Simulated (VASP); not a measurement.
Computed with PBE GGA with D3 dispersion (Becke-Johnson damping), VASP's PBE PAW potentials (set 64) (plane waves; VASP 6.6.1).

Input for VASP

### INCAR
```
SYSTEM = Mn3Sn
PREC = Accurate
ENCUT = 400
EDIFF = 1E-6
NELM = 100
ALGO = Normal
LREAL = .FALSE.
LASPH = .TRUE.
ISMEAR = 1
SIGMA = 0.1
GGA = PE
IVDW = 12
LMAXMIX = 4
ISPIN = 2
MAGMOM = 4.0 4.0 4.0 4.0 4.0 4.0 0.0 0.0
LORBIT = 10
LWAVE = .FALSE.
LCHARG = .FALSE.
IBRION = 2
ISIF = 3
NSW = 60
EDIFFG = -0.02
```

POSCAR:
```
Mn3Sn
1.0
  5.3758784163   0.0000000000   0.0000000000
 -2.6879392082   4.6556472435   0.0000000000
  0.0000000000   0.0000000000   4.2845869570
Mn Sn
6 2
Cart
  2.6879392081   3.2401917264   1.0711467393
 -1.4621187639   3.9479194850   3.2134402178
  1.2258204443   0.7077277585   1.0711467393
 -0.0000000000   1.4154555171   3.2134402178
  4.1500579720   0.7077277585   1.0711467393
  1.4621187638   3.9479194850   3.2134402178
 -0.0000026880   3.1037663809   1.0711467393
  2.6879418961   1.5518808626   3.2134402178
```

KPOINTS:
```
Automatic mesh
0
Gamma
6 6 7
0 0 0
```

POTCAR, in this order: Mn_pv Sn_d (PBE.64 set). Program: vasp_std.

What VASP printed:

### OSZICAR
```
       N       E                     dE             d eps       ncg     rms          rms(c)
DAV:   1     0.129722781494E+04    0.12972E+04   -0.46190E+04  8707   0.192E+03
DAV:   2     0.104507209411E+03   -0.11927E+04   -0.11362E+04  8400   0.568E+02
DAV:   3    -0.547889768664E+02   -0.15930E+03   -0.14885E+03  8479   0.198E+02
DAV:   4    -0.624207621386E+02   -0.76318E+01   -0.75628E+01  9287   0.473E+01
DAV:   5    -0.625986677577E+02   -0.17791E+00   -0.17783E+00  9670   0.782E+00    0.359E+01
DAV:   6    -0.604082212325E+02    0.21904E+01   -0.37300E+01  8880   0.379E+01    0.135E+01
DAV:   7    -0.604983768311E+02   -0.90156E-01   -0.50322E+00  9198   0.156E+01    0.850E+00
DAV:   8    -0.605236820592E+02   -0.25305E-01   -0.50621E-01  8922   0.358E+00    0.251E+00
DAV:   9    -0.605007581533E+02    0.22924E-01   -0.85995E-02  9406   0.173E+00    0.838E-01
DAV:  10    -0.604968584160E+02    0.38997E-02   -0.17361E-02  8641   0.965E-01    0.309E-01
DAV:  11    -0.604964260743E+02    0.43234E-03   -0.23606E-03  8801   0.291E-01    0.903E-02
DAV:  12    -0.604964557325E+02   -0.29658E-04   -0.15745E-04  9706   0.875E-02    0.468E-02
DAV:  13    -0.604964612367E+02   -0.55042E-05   -0.20918E-05 10344   0.270E-02    0.201E-02
DAV:  14    -0.604964571534E+02    0.40834E-05   -0.26330E-06  6984   0.878E-03    0.921E-03
DAV:  15    -0.604964540682E+02    0.30851E-05   -0.67276E-07  4690   0.540E-03    0.232E-03
DAV:  16    -0.604964540829E+02   -0.14688E-07   -0.18126E-07  4479   0.281E-03
   1 F= -.63724001E+02 E0= -.63724866E+02  d E =-.637240E+02  mag=    10.2078
       N       E                     dE             d eps       ncg     rms          rms(c)
DAV:   1    -0.605683677642E+02   -0.71914E-01   -0.14108E+00  8989   0.882E+00    0.262E+00
DAV:   2    -0.605010548569E+02    0.67313E-01   -0.48366E-01  8880   0.498E+00    0.167E+00
DAV:   3    -0.604803038100E+02    0.20751E-01   -0.55603E-02  8966   0.187E+00    0.558E-01
DAV:   4    -0.604780077928E+02    0.22960E-02   -0.50386E-03 10979   0.374E-01    0.268E-01
DAV:   5    -0.604772847777E+02    0.72302E-03   -0.12724E-03 10173   0.209E-01    0.771E-02
DAV:   6    -0.604772331053E+02    0.51672E-04   -0.28304E-04  8924   0.107E-01    0.256E-02
DAV:   7    -0.604772329417E+02    0.16369E-06   -0.23325E-05 10269   0.245E-02    0.110E-02
DAV:   8    -0.604772309037E+02    0.20379E-05   -0.15522E-06  5893   0.775E-03    0.537E-03
DAV:   9    -0.604772300394E+02    0.86438E-06   -0.31602E-07  4440   0.339E-03
   2 F= -.63724943E+02 E0= -.63726131E+02  d E =-.941538E-03  mag=    10.1504
       N       E                     dE             d eps       ncg     rms          rms(c)
DAV:   1    -0.604956211692E+02   -0.18390E-01   -0.17028E-01  8986   0.308E+00    0.917E-01
DAV:   2    -0.604875571162E+02    0.80641E-02   -0.59691E-02  8888   0.175E+00    0.600E-01
DAV:   3    -0.604849500158E+02    0.26071E-02   -0.68860E-03  8968   0.656E-01    0.191E-01
DAV:   4    -0.604846752619E+02    0.27475E-03   -0.62651E-04 10948   0.132E-01    0.933E-02
DAV:   5    -0.604845799580E+02    0.95304E-04   -0.15321E-04 10377   0.722E-02    0.257E-02
DAV:   6    -0.604845703234E+02    0.96346E-05   -0.28221E-05  9010   0.341E-02    0.903E-03
DAV:   7    -0.604845700179E+02    0.30548E-06   -0.23442E-06  6698   0.831E-03
   3 F= -.63725283E+02 E0= -.63726352E+02  d E =-.128182E-02  mag=    10.1696
       N       E                     dE             d eps       ncg     rms          rms(c)
DAV:   1    -0.604852338567E+02   -0.66353E-03   -0.11880E-03  8989   0.257E-01    0.764E-02
DAV:   2    -0.604851767477E+02    0.57109E-04   -0.41414E-04  8902   0.146E-01    0.496E-02
DAV:   3    -0.604851601410E+02    0.16607E-04   -0.47660E-05  8961   0.546E-02    0.159E-02
DAV:   4    -0.604851581663E+02    0.19747E-05   -0.41521E-06  7956   0.110E-02    0.785E-03
DAV:   5    -0.604851572883E+02    0.87799E-06   -0.10708E-06  4602   0.652E-03
   4 F= -.63725285E+02 E0= -.63726345E+02  d E =-.128427E-02  mag=    10.1713
       N       E                     dE             d eps       ncg     rms          rms(c)
DAV:   1    -0.604849188163E+02    0.23935E-03   -0.21828E-04  9047   0.109E-01    0.330E-02
DAV:   2    -0.604849090987E+02    0.97176E-05   -0.78534E-05  8909   0.637E-02    0.216E-02
DAV:   3    -0.604849051414E+02    0.39573E-05   -0.90289E-06  8376   0.238E-02    0.686E-03
DAV:   4    -0.604849049017E+02    0.23972E-06   -0.65992E-07  4570   0.481E-03
   5 F= -.63725285E+02 E0= -.63726349E+02  d E =-.128424E-02  mag=    10.1706
       N       E                     dE             d eps       ncg     rms          rms(c)
DAV:   1    -0.604942846269E+02   -0.93795E-02   -0.11913E-01  9182   0.295E+00    0.618E-01
DAV:   2    -0.604907063176E+02    0.35783E-02   -0.27785E-02  8894   0.127E+00    0.346E-01
DAV:   3    -0.604896970251E+02    0.10093E-02   -0.32179E-03  8944   0.440E-01    0.171E-01
DAV:   4    -0.604894043503E+02    0.29267E-03   -0.46037E-04 10542   0.128E-01    0.758E-02
DAV:   5    -0.604893767006E+02    0.27650E-04   -0.94460E-05  9602   0.537E-02    0.197E-02
DAV:   6    -0.604893722819E+02    0.44186E-05   -0.19355E-05  8908   0.291E-02    0.879E-03
DAV:   7    -0.604893713667E+02    0.91521E-06   -0.19385E-06  6120   0.806E-03
   6 F= -.63725499E+02 E0= -.63726622E+02  d E =-.213855E-03  mag=    10.1808
```

File OUTCAR:
```
------------------------ aborting loop because EDIFF is reached ----------------------------------------
 Edisp (eV)   -3.23613
  FORCE on cell =-STRESS in cart. coord.  units (eV):
  Direction    XX          YY          ZZ          XY          YZ          ZX
  --------------------------------------------------------------------------------------
  Total      -0.08331    -0.08331     0.03053     0.00000    -0.00000     0.00000
  in kB      -1.24789    -1.24789     0.45730     0.00000    -0.00000     0.00000
  external pressure =       -0.68 kB  Pullay stress =        0.00 kB
  volume of cell :      106.96
      direct lattice vectors                 reciprocal lattice vectors
     5.379455559 -0.000000000 -0.000000000     0.185892418  0.107325038  0.000000000
    -2.689727779  4.658745140 -0.000000000     0.000000000  0.214650076  0.000000000
    -0.000000000 -0.000000000  4.267934954     0.000000000  0.000000000  0.234305352
 POSITION                                       TOTAL-FORCE (eV/Angst)
 -----------------------------------------------------------------------------------
      2.68973      3.24138      1.06698        -0.000000      0.007922     -0.000000
     -1.46225      3.95006      3.20095        -0.006861      0.003961     -0.000000
      1.22748      0.70868      1.06698        -0.006861     -0.003961      0.000000
     -0.00000      1.41737      3.20095         0.000000     -0.007922      0.000000
      4.15198      0.70868      1.06698         0.006861     -0.003961      0.000000
      1.46225      3.95006      3.20095         0.006861      0.003961     -0.000000
     -0.00000      3.10583      1.06698         0.000000      0.000000     -0.000000
      2.68973      1.55291      3.20095        -0.000000      0.000000     -0.000000
 -----------------------------------------------------------------------------------
    total drift:                               -0.001982      0.001144      0.000034
  FREE ENERGIE OF THE ION-ELECTRON SYSTEM (eV)
  ---------------------------------------------------
  free  energy   TOTEN  =       -63.7254992589 eV

  energy  without entropy=      -63.7288668031  energy(sigma->0) =      -63.72662177

 total charge

# of ion       s       p       d       tot
------------------------------------------
    1        0.349   6.312   5.176  11.837
    2        0.349   6.312   5.176  11.837
    3        0.349   6.312   5.176  11.837
    4        0.349   6.312   5.176  11.837
    5        0.349   6.312   5.176  11.837
    6        0.349   6.312   5.176  11.837
    7        1.090   1.447  10.093  12.631
    8        1.090   1.447  10.093  12.631
--------------------------------------------------
tot          4.275  40.766  51.244  96.285

 magnetization (x)

# of ion       s       p       d       tot
------------------------------------------
    1        0.001   0.000   1.696   1.697
    2        0.001   0.000   1.696   1.697
    3        0.001   0.000   1.696   1.697
    4        0.001   0.000   1.696   1.697
    5        0.001   0.000   1.696   1.697
    6        0.001   0.000   1.696   1.697
    7       -0.022  -0.117   0.033  -0.106
    8       -0.022  -0.117   0.033  -0.106
--------------------------------------------------
tot         -0.040  -0.231  10.242   9.972

 reached required accuracy - stopping structural energy minimisation
```
(Selected blocks of OUTCAR.)

### CONTCAR
```
Mn3Sn
   1.00000000000000
     5.3794555586149206   -0.0000000000000384   -0.0000000000000000
    -2.6897277793575265    4.6587451395525514   -0.0000000000000000
    -0.0000000000000000   -0.0000000000000000    4.2679349535845832
  Mn              Sn
     6     2
Direct
     0.8478807397975210    0.6957614795950420    0.2500000000000000
     0.1521192602024788    0.8478807397975210    0.7500000000000000
     0.3042385204049577    0.1521192602024790    0.2500000000000000
     0.1521192602024790    0.3042385204049579    0.7500000000000000
     0.8478807397975212    0.1521192602024790    0.2500000000000000
     0.6957614795950423    0.8478807397975210    0.7500000000000000
     0.3333330000000032    0.6666669999999968    0.2500000000000000
     0.6666669999999968    0.3333330000000032    0.7500000000000000
```

The Mn moments were started parallel and stayed so, which makes this a ferromagnetic state. Real Mn3Sn is a non-collinear antiferromagnet with triangular order of the Mn moments, which a collinear run can't describe, so the cell and moments here belong to the ferromagnetic state and not to the material's own magnetic order.

The structure comes from a measured Mn3Sn entry (P6_3/mmc) of the Crystallography Open Database, whose conditions weren't checked. This run relaxes it. Symmetry was kept, so distortions that lower it aren't found. The start is the result of an earlier pass.
